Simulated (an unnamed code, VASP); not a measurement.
CuSb: VASP beside the unnamed code

The input POSCAR:

```
CuSb
1.0
    2.9136990000      2.1353350000      0.0000000000
    2.9136990000     -2.1353350000      0.0000000000
    1.0536410000      0.0000000000     -6.3098710000
Cu Sb
2 2
Direct
    0.5000000000      0.0000000000      0.0000000000
    0.0000000000      0.5000000000      0.5000000000
    0.9160000000      0.0840000000      0.2500000000
    0.0840000000      0.9160000000      0.7500000000
```

INCAR.step1

```
PREC = Accurate ; ENCUT = 520
ISMEAR = -1 ; SIGMA = 0.1131
LREAL = False ; LASPH = True
NELM = 100 ; NBANDS = 24
GGA = PE ; ALGO = Normal
EDIFF = 1E-4 ; LWAVE = True
LCHARG = False
```

File INCAR.step2:

```
PREC = Accurate ; ENCUT = 520
EDIFF = 1E-7 ; ISMEAR = -1
SIGMA = 0.1131 ; LREAL = False
LASPH = True ; NELM = 100
ALGO = Normal ; ISIF = 2
LWAVE = False ; LCHARG = True
METAGGA = R2SCAN ; LMIXTAU = True
LELF = True ; LVHAR = True
NBANDS = 24 ; ISTART = 1
```

Contents of KPOINTS:

```
Automatic mesh
0
Gamma
  5 5 3
```

Input for the unnamed code:

```yaml
crystal:
  lattice:
    - [2.913699, 2.135335, 0.0]
    - [2.913699, -2.135335, 0.0]
    - [1.053641, 0.0, -6.309871]
  atoms:
    - { symbol: Cu, position: [0.5, 0.0, 0.0] }
    - { symbol: Cu, position: [0.0, 0.5, 0.5] }
    - { symbol: Sb, position: [0.916, 0.084, 0.25] }
    - { symbol: Sb, position: [0.084, 0.916, 0.75] }
  symmetry: { tolerance: 0.0003 }
kpoints:
  mp_grid: { grid: [5, 5, 3], shift: [0, 0, 0] }
magnetization:
  spin_polarized: false
scf:
  occupations: { method: fermi_dirac, width: 0.1131 }
hamiltonian:
  pseudopotentials: { kind: paw }
  xc: r2scan
basis:
  ecutwfc: 500
output:
  forces: true
  stress: true
  eigenvalues: true
```

The cell was built by a generator and needn't be a form met in nature.

Alike in both runs: task single point; functional r2SCAN; k mesh 5 × 5 × 3; occupations fermi-dirac, width 0.1131 eV; no spin polarisation.

|  | VASP | unnamed code |
| --- | --- | --- |
| version | VASP 6.6.1 | unnamed code |
| potentials or method | VASP PAW PBE potentials, release 64 (Cu, Sb) | PAW plane waves |
| plane-wave cutoff (eV) | 520 | 500 |
| valence electrons in the cell | 32 | 68 |

VASP gave:

* gap on the k mesh at the Fermi level (eV): none
* pressure (GPa): 15.9
* largest component of the traceless stress (GPa): 4.28
* rms of the force components (eV/Å): 0.251

Question: Estimate the unnamed code's values.

Answer: gap on the k mesh at the Fermi level (eV): none; pressure (GPa): 15.9; largest component of the traceless stress (GPa): 4.23; rms of the force components (eV/Å): 0.248.

Atom by atom the forces differ by 0.003 eV/Å (rms over components). A gap of «none» marks a metal or a gap that the smearing closes. The two sets of potentials don't hold the same shells in valence.

Caveats: the k mesh is coarse (spacing up to 0.37 Å⁻¹), so the values aren't converged; so large a pressure means that the cell lies far from this level's equilibrium, or that cutoff or potentials fall short (VASP); the potentials were made for another functional, which shifts forces and pressure (VASP). The runs have no spin-orbit coupling, so splittings on Sb are missing.

How long it took:

- unnamed code: 14 s of wall time on 1 thread of an Arm Neoverse V1, started by `dft run input.yaml --threads 1 --pin off --max-ram 2560MiB --backend cpu --events-out ev --progress --plain --runs-dir out`.

Each time is that of a single run on a shared host, so it is rough. A run may also have computed things that aren't shown. The unnamed code was a development build.
